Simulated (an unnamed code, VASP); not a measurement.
## PtS2: VASP beside the unnamed code

Aim: how closely do two programs agree when they are given the same cell, functional and k mesh? The cell is taken from a series of runs on this material, whose earlier steps may have relaxed, scaled, displaced or heated it; both programs get it as it stands.

Program: the unnamed code. Level of theory: plane waves, with VASP 6.6.1 beside it; PBEsol. Results are calculated unless marked as measured.

## (1) The structure

The cell holds 3 atoms: 1 Pt and 2 S. Its edges and angles: a = 3.642 Å, b = 3.563 Å, c = 29.504 Å, α = 90.0°, β = 90.0°, γ = 120.7°. Vacuum lies along c.

Structure file:

```xyz
3
Lattice="3.6419 0.0000 0.0000 -1.8210 3.0621 0.0000 0.0000 0.0000 29.5040" Properties=species:S:1:pos:R:3
Pt    0.0000    0.0000   10.0000
S     0.0000    2.0594   11.1865
S     1.8210    1.0028    8.8135
```

## (2) VASP: zone-centre phonons, PBEsol, pair 1

Second derivatives magnify differences that forces hide, and they need a tight electronic threshold.

Lines of VASP's logs that name or quote its potential files are left out.

Contents of INCAR:

```
SYSTEM = PtS2
PREC = Accurate
ENCUT = 500
EDIFF = 1E-08
NELM = 120
ISMEAR = 0
SIGMA = 0.01
LREAL = .FALSE.
ALGO = Normal
GGA = PS
NBANDS = 17
LASPH = .TRUE.
LORBIT = 11
LWAVE = .FALSE.
LCHARG = .FALSE.
ISIF = 2
IBRION = 8
GGA_COMPAT = .FALSE.
EFERMI = MIDGAP
NELMDL = -8
KPAR = 2
```

Contents of POSCAR:

```
PtS2
1.0
    3.6419241458      0.0000000000      0.0000000000
   -1.8209620729      3.0621347853      0.0000000000
    0.0000000000      0.0000000000     29.5040000000
Pt S
1 2
Direct
    0.0000000000      0.0000000000      0.3389370933
    0.3362619826      0.6725239653      0.3791510072
    0.6637380174      0.3274760347      0.2987231794
```

Contents of KPOINTS:

```
Automatic mesh
0
Gamma
9 9 1
0 0 0
```

Potentials, in the order of the species: Pt and S (PBE family, release 64).

Run with:

```console
> mpirun -np 2 vasp_std
```

Numbers of over 12 decimals in the logs are rounded to 6 here.

The log of the run:

```text
[banner, memory and clock lines left out]
running    2 mpi-ranks, on    1 nodes
 distrk:  each k-point on    1 cores,    2 groups
 distr:  one band on    1 cores,    1 groups

 POSCAR found type information on POSCAR PtS
 POSCAR found :  2 types and       3 ions
|                                                                             |
|               ----> ADVICE to this user running VASP <----                  |
|                                                                             |
|     You enforced a specific xc type in the INCAR file but a different       |
|     [... a line on the potential file left out ...]
|     I HOPE YOU KNOW WHAT YOU ARE DOING!                                     |
|                                                                             |

 LDA part: xc-table for (Slater+PW92), standard interpolation
 POSCAR, INCAR and KPOINTS ok, starting setup
 FFT: planning ... GRIDC
 FFT: planning ... GRID_SOFT
 FFT: planning ... GRID
 WAVECAR not read
 entering main loop
       N       E                     dE             d eps       ncg     rms          rms(c)
DAV:   1     0.176308669763E+03    0.17631E+03   -0.68065E+03   850   0.879E+02
DAV:   2     0.288153126325E+01   -0.17343E+03   -0.16392E+03  1404   0.164E+02
DAV:   3    -0.179103484783E+02   -0.20792E+02   -0.20470E+02  1101   0.725E+01
DAV:   4    -0.182952023388E+02   -0.38485E+00   -0.38410E+00  1142   0.119E+01
DAV:   5    -0.183038929481E+02   -0.86906E-02   -0.86885E-02  1223   0.171E+00
DAV:   6    -0.183041779840E+02   -0.28504E-03   -0.28503E-03  1296   0.295E-01
DAV:   7    -0.183041866926E+02   -0.87086E-05   -0.87086E-05  1247   0.426E-02
DAV:   8    -0.183041871307E+02   -0.43814E-06   -0.43808E-06  1303   0.821E-03    0.177E+01
DAV:   9    -0.171735418567E+02    0.11306E+01   -0.76653E+00  1013   0.254E+01    0.112E+01
DAV:  10    -0.169910098363E+02    0.18253E+00   -0.20775E+00   944   0.143E+01    0.436E+00
DAV:  11    -0.169157112019E+02    0.75299E-01   -0.17200E-01  1064   0.405E+00    0.970E-01
DAV:  12    -0.169099977901E+02    0.57134E-02   -0.34327E-02  1130   0.158E+00    0.277E-01
DAV:  13    -0.169102016377E+02   -0.20385E-03   -0.20528E-03  1130   0.321E-01    0.311E-01
DAV:  14    -0.169102280110E+02   -0.26373E-04   -0.84506E-05  1185   0.781E-02    0.337E-01
[...]
DAV:  28    -0.169104126532E+02   -0.20247E-06   -0.15983E-08   982   0.673E-04    0.225E-03
DAV:  29    -0.169104128479E+02   -0.19470E-06   -0.36307E-08  1102   0.945E-04    0.518E-04
DAV:  30    -0.169104130191E+02   -0.17123E-06   -0.30113E-09   938   0.247E-04    0.912E-05
DAV:  31    -0.169104131421E+02   -0.12295E-06   -0.14369E-09   905   0.149E-04    0.186E-04
DAV:  32    -0.169104131928E+02   -0.50734E-07   -0.21019E-10   947   0.742E-05    0.392E-05
DAV:  33    -0.169104132235E+02   -0.30691E-07   -0.21962E-10   906   0.600E-05    0.224E-05
DAV:  34    -0.169104132362E+02   -0.12700E-07    0.17713E-10   976   0.324E-05    0.505E-05
DAV:  35    -0.169104132416E+02   -0.53874E-08    0.18008E-10   910   0.220E-05
   1 F= -.16910413E+02 E0= -.16910413E+02  d E =0.000000E+00
 Linear response reoptimize wavefunctions to high precision
DAV:   1    -0.169104132475E+02   -0.58744E-08    0.19081E-10   884   0.147E-05
DAV:   2    -0.169104132475E+02   -0.51841E-10    0.21768E-10   898   0.352E-06
 Linear response DOF=           6
 Linear response progress:
  Degree of freedom:   1/  6
       N       E                     dE             d eps       ncg     rms          rms(c)
RMM:   1    -0.252863810335E+00   -0.25286E+00   -0.25489E-01  1561   0.337E+00
RMM:   2    -0.243206428133E+00    0.96574E-02   -0.86669E-03  1331   0.569E-01    0.242E-01
[...]
RMM:   3    -0.242577274292E+00    0.36815E-03   -0.62296E-04  1326   0.150E-01    0.146E-01
RMM:   4    -0.243090119809E+00   -0.51285E-03   -0.10268E-03  1392   0.174E-01    0.278E-02
RMM:   5    -0.243060704038E+00    0.29416E-04   -0.73611E-05  1491   0.538E-02    0.125E-02
RMM:   6    -0.243065656440E+00   -0.49524E-05   -0.15054E-05  1499   0.211E-02    0.410E-03
RMM:   7    -0.243068904158E+00   -0.32477E-05   -0.21616E-06  1494   0.845E-03    0.116E-03
RMM:   8    -0.243057825323E+00    0.11079E-04   -0.99218E-08  1549   0.197E-03    0.758E-04
RMM:   9    -0.243051957908E+00    0.58674E-05   -0.27613E-08  1532   0.109E-03    0.152E-04
RMM:  10    -0.243050303403E+00    0.16545E-05    0.10793E-07  1549   0.341E-04    0.406E-05
RMM:  11    -0.243050408906E+00   -0.10550E-06    0.45896E-07  1588   0.106E-04    0.317E-05
RMM:  12    -0.243050696310E+00   -0.28740E-06    0.10374E-07  1555   0.805E-05    0.119E-05
RMM:  13    -0.243050821441E+00   -0.12513E-06    0.23211E-08  1601   0.681E-05    0.494E-06
RMM:  14    -0.243050850796E+00   -0.29355E-07    0.63427E-08  1613   0.565E-05    0.612E-06
RMM:  15    -0.243050791270E+00    0.59526E-07    0.44847E-08  1624   0.552E-05    0.171E-06
RMM:  16    -0.243050789967E+00    0.13030E-08    0.33497E-08  1622   0.473E-05    0.114E-06
 first order change of Fermi-energy   0.25390E-02
 force on displaced ion       1 direction 2 :  -0.000 -17.491  -0.247
 Linear response progress:
  Degree of freedom:   3/  6
       N       E                     dE             d eps       ncg     rms          rms(c)
RMM:   1    -0.297624504901E+00   -0.29762E+00   -0.25544E-01  1616   0.340E+00
[...]
RMM:  18    -0.287713694747E+00    0.80175E-07   -0.74155E-08  1652   0.760E-05    0.158E-06
RMM:  19    -0.287713696337E+00   -0.15904E-08    0.59511E-08  1642   0.638E-05    0.329E-06
 first order change of Fermi-energy   0.73283E-04
 force on displaced ion       1 direction 3 :   0.000  -0.247 -18.780
 Linear response progress:
  Degree of freedom:   4/  6
       N       E                     dE             d eps       ncg     rms          rms(c)
RMM:   1    -0.997044913136E-01   -0.99704E-01    0.19302E-02  3399   0.205E+00
RMM:   2    -0.976232283650E-01    0.20813E-02   -0.28502E-03  2311   0.335E-01    0.158E-01
RMM:   3    -0.976946937643E-01   -0.71465E-04   -0.11703E-04  2286   0.700E-02    0.858E-02
RMM:   4    -0.978478378055E-01   -0.15314E-03   -0.42019E-05  2419   0.398E-02    0.110E-02
RMM:   5    -0.978247710473E-01    0.23067E-04   -0.64300E-07  2514   0.874E-03    0.427E-03
RMM:   6    -0.978056711420E-01    0.19100E-04   -0.77656E-07  2506   0.323E-03    0.119E-03
RMM:   7    -0.978123737328E-01   -0.67026E-05   -0.58648E-07  2509   0.116E-03    0.265E-04
RMM:   8    -0.978128451887E-01   -0.47146E-06   -0.45175E-07  2574   0.370E-04    0.936E-05
RMM:   9    -0.978127705613E-01    0.74627E-07   -0.41830E-07  2546   0.162E-04    0.491E-05
RMM:  10    -0.978127438506E-01    0.26711E-07   -0.31583E-07  2475   0.154E-04    0.944E-06
RMM:  11    -0.978128286093E-01   -0.84759E-07   -0.36531E-07  2675   0.901E-05    0.627E-06
RMM:  12    -0.978128550163E-01   -0.26407E-07   -0.28918E-07  2535   0.816E-05    0.253E-06
RMM:  13    -0.978128648924E-01   -0.98760E-08   -0.32665E-07  2628   0.782E-05    0.776E-07
RMM:  14    -0.978128611140E-01    0.37784E-08   -0.26502E-07  2387   0.762E-05    0.511E-07
RMM:  15    -0.978128605412E-01    0.57277E-09   -0.28368E-07  2341   0.762E-05    0.167E-07
RMM:  16    -0.978128608596E-01   -0.31845E-09   -0.28723E-07  2303   0.761E-05    0.938E-08
 first order change of Fermi-energy  -0.54855E-03
 force on displaced ion       2 direction 1 :  -9.076   0.001  -0.001
 Linear response progress:
  Degree of freedom:   5/  6
       N       E                     dE             d eps       ncg     rms          rms(c)
RMM:   1    -0.991489324407E-01   -0.99149E-01    0.16837E-02  2069   0.205E+00
RMM:   2    -0.970370115247E-01    0.21119E-02   -0.28041E-03  1410   0.332E-01    0.157E-01
RMM:   3    -0.971039987907E-01   -0.66987E-04   -0.11007E-04  1394   0.691E-02    0.853E-02
RMM:   4    -0.972508283200E-01   -0.14683E-03   -0.40314E-05  1478   0.383E-02    0.115E-02
RMM:   5    -0.972358552531E-01    0.14973E-04   -0.24957E-06  1553   0.960E-03    0.529E-03
RMM:   6    -0.972184366562E-01    0.17419E-04   -0.37542E-07  1531   0.456E-03    0.207E-03
RMM:   7    -0.972146800780E-01    0.37566E-05   -0.12729E-07  1543   0.140E-03    0.736E-04
RMM:   8    -0.972198674741E-01   -0.51874E-05   -0.39010E-08  1515   0.879E-04    0.149E-04
RMM:   9    -0.972197343037E-01    0.13317E-06    0.11109E-08  1573   0.249E-04    0.719E-05
RMM:  10    -0.972195254324E-01    0.20887E-06    0.26283E-07  1509   0.152E-04    0.167E-05
RMM:  11    -0.972196335984E-01   -0.10817E-06   -0.54032E-08  1608   0.101E-04    0.820E-06
RMM:  12    -0.972196661488E-01   -0.32550E-07    0.82006E-08  1607   0.835E-05    0.608E-06
RMM:  13    -0.972196837510E-01   -0.17602E-07    0.11074E-07  1599   0.844E-05    0.247E-06
RMM:  14    -0.972196837513E-01   -0.29372E-12   -0.13324E-07  1604   0.790E-05    0.192E-06
RMM:  15    -0.972196824993E-01    0.12521E-08   -0.16616E-07  1601   0.802E-05    0.831E-07
RMM:  16    -0.972196820037E-01    0.49559E-09   -0.15701E-07  1586   0.773E-05    0.542E-07
RMM:  17    -0.972196804048E-01    0.15989E-08   -0.16552E-07  1510   0.762E-05    0.260E-07
RMM:  18    -0.972196800487E-01    0.35614E-09   -0.17552E-07  1512   0.758E-05    0.207E-07
RMM:  19    -0.972196799303E-01    0.11832E-09   -0.17522E-07  1499   0.757E-05    0.127E-07
RMM:  20    -0.972196804766E-01   -0.54626E-09   -0.18065E-07  1575   0.759E-05    0.718E-08
 first order change of Fermi-energy   0.22747E+00
 force on displaced ion       2 direction 2 :   0.000  -9.674  -0.125
 Linear response progress:
  Degree of freedom:   6/  6
       N       E                     dE             d eps       ncg     rms          rms(c)
RMM:   1    -0.143818289609E+00   -0.14382E+00   -0.29065E-03  2016   0.198E+00
RMM:   2    -0.140663963230E+00    0.31543E-02   -0.27108E-03  1416   0.331E-01    0.243E-01
RMM:   3    -0.140431370541E+00    0.23259E-03   -0.27962E-04  1463   0.877E-02    0.147E-01
RMM:   4    -0.140355879498E+00    0.75491E-04   -0.11342E-04  1509   0.642E-02    0.286E-02
RMM:   5    -0.140388261496E+00   -0.32382E-04   -0.35587E-05  1530   0.348E-02    0.125E-02
RMM:   6    -0.140404588257E+00   -0.16327E-04   -0.18618E-06  1535   0.764E-03    0.469E-03
RMM:   7    -0.140415788114E+00   -0.11200E-04   -0.46147E-07  1537   0.352E-03    0.111E-03
RMM:   8    -0.140414728158E+00    0.10600E-05   -0.16786E-08  1544   0.984E-04    0.632E-04
RMM:   9    -0.140414343078E+00    0.38508E-06    0.92194E-08  1520   0.921E-04    0.318E-04
RMM:  10    -0.140416624371E+00   -0.22813E-05    0.16349E-07  1522   0.330E-04    0.160E-04
RMM:  11    -0.140420777481E+00   -0.41531E-05    0.26365E-07  1562   0.545E-04    0.801E-05
RMM:  12    -0.140421115695E+00   -0.33821E-06   -0.54153E-07  1627   0.212E-04    0.510E-05
RMM:  13    -0.140422029214E+00   -0.91352E-06   -0.68880E-07  1617   0.290E-04    0.340E-05
RMM:  14    -0.140422241856E+00   -0.21264E-06   -0.26564E-07  1682   0.196E-04    0.282E-05
[...]
RMM:  18    -0.140422387474E+00   -0.30760E-07    0.21057E-07  1681   0.988E-05    0.216E-06
RMM:  19    -0.140422387204E+00    0.26997E-09    0.23873E-07  1601   0.828E-05    0.116E-06
RMM:  20    -0.140422391906E+00   -0.47027E-08    0.19222E-07  1590   0.813E-05    0.629E-07
RMM:  21    -0.140422394738E+00   -0.28317E-08    0.22764E-07  1585   0.786E-05    0.414E-07
RMM:  22    -0.140422396288E+00   -0.15497E-08    0.21128E-07  1552   0.784E-05    0.236E-07
RMM:  23    -0.140422394539E+00    0.17489E-08    0.21323E-07  1525   0.781E-05    0.123E-07
RMM:  24    -0.140422395111E+00   -0.57269E-09    0.22126E-07  1546   0.781E-05    0.114E-07
RMM:  25    -0.140422395316E+00   -0.20441E-09    0.21736E-07  1511   0.780E-05    0.678E-08
 first order change of Fermi-energy  -0.61657E+00
 force on displaced ion       2 direction 3 :  -0.000  -0.121 -11.043
 Linear response finished
```

Parts of OUTCAR (step 2):

```text
ion  position               nearest neighbor table
   1  0.000  0.000  0.339-   3 2.38   2 2.38   3 2.39   2 2.39   3 2.39   2 2.39
   2  0.336  0.673  0.379-   1 2.38   1 2.39   1 2.39
   3  0.664  0.327  0.299-   1 2.38   1 2.39   1 2.39

  LATTYP: Found a base centered orthorhombic cell.
 ALAT       =     3.6419241458
 B/A-ratio  =     1.6816027258
 C/A-ratio  =     8.1012121117

 Subroutine GETGRP returns: Found  4 space group operations
 (whereof  2 operations were pure point group operations)

The static configuration has the point symmetry C_1h.
 The point group associated with its full space group is C_2h.

 Found     25 irreducible k-points:

   k-points           NKPTS =     25   k-points in BZ     NKDIM =     25   number of bands    NBANDS=     17

   dimension x,y,z NGX =    28 NGY =   28 NGZ =  216
   dimension x,y,z NGXF=    56 NGYF=   56 NGZF=  432

   ENCUT  =  500.0 eV  36.75 Ry    6.06 a.u.   6.64  6.50 53.79*2*pi/ulx,y,z

   NELECT =      22.0000    total number of electrons

 k-points in reciprocal lattice and weights: Automatic mesh
   0.00000000  0.00000000  0.00000000       0.012
   0.11111111 -0.00000000  0.00000000       0.049
   0.22222222  0.00000000  0.00000000       0.049
   0.33333333 -0.00000000  0.00000000       0.049
   0.44444444  0.00000000  0.00000000       0.049
   0.00000000  0.11111111  0.00000000       0.025
   0.11111111  0.11111111  0.00000000       0.049
   0.22222222  0.11111111  0.00000000       0.049
   0.33333333  0.11111111  0.00000000       0.049
[...]
0.00000000  0.44444444  0.00000000       0.025
   0.11111111  0.44444444  0.00000000       0.025

 average (electrostatic) potential at core
       1 -78.3113       2 -95.5190       3 -95.5191

  Total       -1.9572493     -0.6018402     -0.0755668      0.0000000     -0.0015865      0.0000000
  in kB       -9.5306085     -2.9305941     -0.3679641      0.0000000     -0.0077251      0.0000000
  external PRESSURE =      -4.2763889 kB  Pullay stress =       0.0000000 kB

  energy-cutoff  :      500.00
  volume of cell :      329.03
      direct lattice vectors                 reciprocal lattice vectors
     3.641924146  0.000000000  0.000000000     0.274580129  0.163284778  0.000000000
    -1.820962073  3.062134785  0.000000000     0.000000000  0.326569557  0.000000000
     0.000000000  0.000000000 29.504000000     0.000000000  0.000000000  0.033893709

 POSITION                                       TOTAL-FORCE (eV/Angst)
 -----------------------------------------------------------------------------------
      0.00000      0.00000     10.00000         0.000000      0.000000      0.000000
     -0.00000      2.05936     11.18647         0.000000     -0.000639     -0.019756
      1.82096      1.00278      8.81353         0.000000      0.000639      0.019756
 -----------------------------------------------------------------------------------
    total drift:                                0.000000      0.000001      0.000004

 Eigenvectors and eigenvalues of the dynamical matrix
 ----------------------------------------------------

   1 f  =    9.842737 THz    61.843741 2PiTHz  328.318369 cm-1    40.706271 meV
             X         Y         Z           dx          dy          dz
      0.000000  0.000000 10.000000     0.000000   -0.000000   -0.000000
     -0.000000  2.059359 11.186471    -0.000000   -0.041041   -0.705915
      1.820962  1.002776  8.813529    -0.000000    0.041041    0.705915

   2 f  =    9.760992 THz    61.330122 2PiTHz  325.591652 cm-1    40.368202 meV
             X         Y         Z           dx          dy          dz
      0.000000  0.000000 10.000000     0.000000    0.091247    0.489099
     -0.000000  2.059359 11.186471    -0.000000   -0.112576   -0.602955
      1.820962  1.002776  8.813529    -0.000000   -0.112576   -0.602955

   3 f  =    9.399705 THz    59.060087 2PiTHz  313.540402 cm-1    38.874038 meV
             X         Y         Z           dx          dy          dz
      0.000000  0.000000 10.000000    -0.000000    0.488917   -0.091257
     -0.000000  2.059359 11.186471     0.000000   -0.603029    0.112572
      1.820962  1.002776  8.813529     0.000000   -0.603029    0.112572

   4 f  =    9.073229 THz    57.008781 2PiTHz  302.650350 cm-1    37.523844 meV
             X         Y         Z           dx          dy          dz
      0.000000  0.000000 10.000000    -0.497420   -0.000000    0.000000
     -0.000000  2.059359 11.186471     0.613422    0.000000   -0.000000
      1.820962  1.002776  8.813529     0.613422   -0.000000    0.000000

   5 f  =    8.985741 THz    56.459074 2PiTHz  299.732048 cm-1    37.162021 meV
             X         Y         Z           dx          dy          dz
      0.000000  0.000000 10.000000     0.000000    0.000000    0.000000
     -0.000000  2.059359 11.186471    -0.000000    0.705915   -0.041041
      1.820962  1.002776  8.813529    -0.000000   -0.705915    0.041041

   6 f  =    8.740510 THz    54.918243 2PiTHz  291.552024 cm-1    36.147828 meV
             X         Y         Z           dx          dy          dz
      0.000000  0.000000 10.000000     0.000000    0.000000   -0.000000
     -0.000000  2.059359 11.186471     0.707107    0.000000    0.000000
      1.820962  1.002776  8.813529    -0.707107   -0.000000    0.000000

   7 f/i=    0.000159 THz     0.000998 2PiTHz    0.005298 cm-1     0.000657 meV
             X         Y         Z           dx          dy          dz
      0.000000  0.000000 10.000000     0.867510    0.000000    0.000000
     -0.000000  2.059359 11.186471     0.351729    0.000000    0.000000
      1.820962  1.002776  8.813529     0.351729    0.000000    0.000000

   8 f/i=    0.000396 THz     0.002485 2PiTHz    0.013193 cm-1     0.001636 meV
             X         Y         Z           dx          dy          dz
      0.000000  0.000000 10.000000    -0.000000    0.843780    0.201629
     -0.000000  2.059359 11.186471    -0.000000    0.342062    0.081758
      1.820962  1.002776  8.813529    -0.000000    0.342062    0.081758

   9 f/i=    0.001631 THz     0.010245 2PiTHz    0.054388 cm-1     0.006743 meV
             X         Y         Z           dx          dy          dz
      0.000000  0.000000 10.000000     0.000000   -0.201666    0.843683
     -0.000000  2.059359 11.186471     0.000000   -0.081713    0.342182
      1.820962  1.002776  8.813529     0.000000   -0.081713    0.342182

 ELASTIC MODULI CONTR FROM IONIC RELAXATION (kBar)
 Direction    XX          YY          ZZ          XY          YZ          ZX
 --------------------------------------------------------------------------------
 XX        -155.0273    -91.1936   -147.2771      0.0000     66.9057     -0.0000
 YY         -91.1936   -182.1843   -153.4160      0.0000    -86.6784     -0.0000
 ZZ        -147.2771   -153.4160   -174.6098      0.0000     -1.9189     -0.0000
 XY           0.0000      0.0000      0.0000    -35.9481     -0.0000     67.0254
 YZ          66.9057    -86.6784     -1.9189     -0.0000   -152.4534      0.0000
 ZX          -0.0000     -0.0000     -0.0000     67.0254      0.0000   -124.9693
 --------------------------------------------------------------------------------
```

(Part 1 of 3 ends here.)

[Lines on the potential files, build, host, timing and source positions are cut from VASP's logs without a mark.]

[Logs are printed without paths, hosts, clocks, repeated set-up lines and the standing remarks that a program may print on its own settings, such as how far it seeks lower states.]

[Hosts, paths, dates, database ids (printed as entryN), source tags and the programs' standing remarks are cut or masked in the printed files.]

[VASP runs that did not converge can be left out without a line of their own.]
